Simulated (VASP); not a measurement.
Level of theory: HSE06 screened hybrid, VASP's PBE PAW potentials (set 64) (plane waves; VASP 6.6.1). For the first row: Numerical set-up: 520 eV cut-off, 6×6×6 Γ-centred mesh, Gaussian smearing of 0.050 eV, potentials Mg Te.

```json
[
 {"system": "MgTe (zinc blende)", "energy (eV/atom)": "-3.7879"},
 {"system": "Mg atom", "energy (eV/atom)": "-0.0162"},
 {"system": "Te atom", "energy (eV/atom)": "-1.7532"}
]
```

Atoms are spin-polarised in a large box without symmetry, with the spin fixed by Hund's rule, and may not be in the lowest state of each functional; no zero-point energy is added.  Spin-orbit coupling is left out, which shifts such energies by up to tenths of an eV for the heavy elements here.

### Question
What is the cohesive energy per atom of MgTe?

### Answer
The references average (1×(-0.0162) + 1×(-1.7532))/2 = -0.8847 eV, so the cohesive energy is -0.8847 − (-3.7879) = 2.903 eV/atom.

The cell's shape comes from a PBE relaxation.
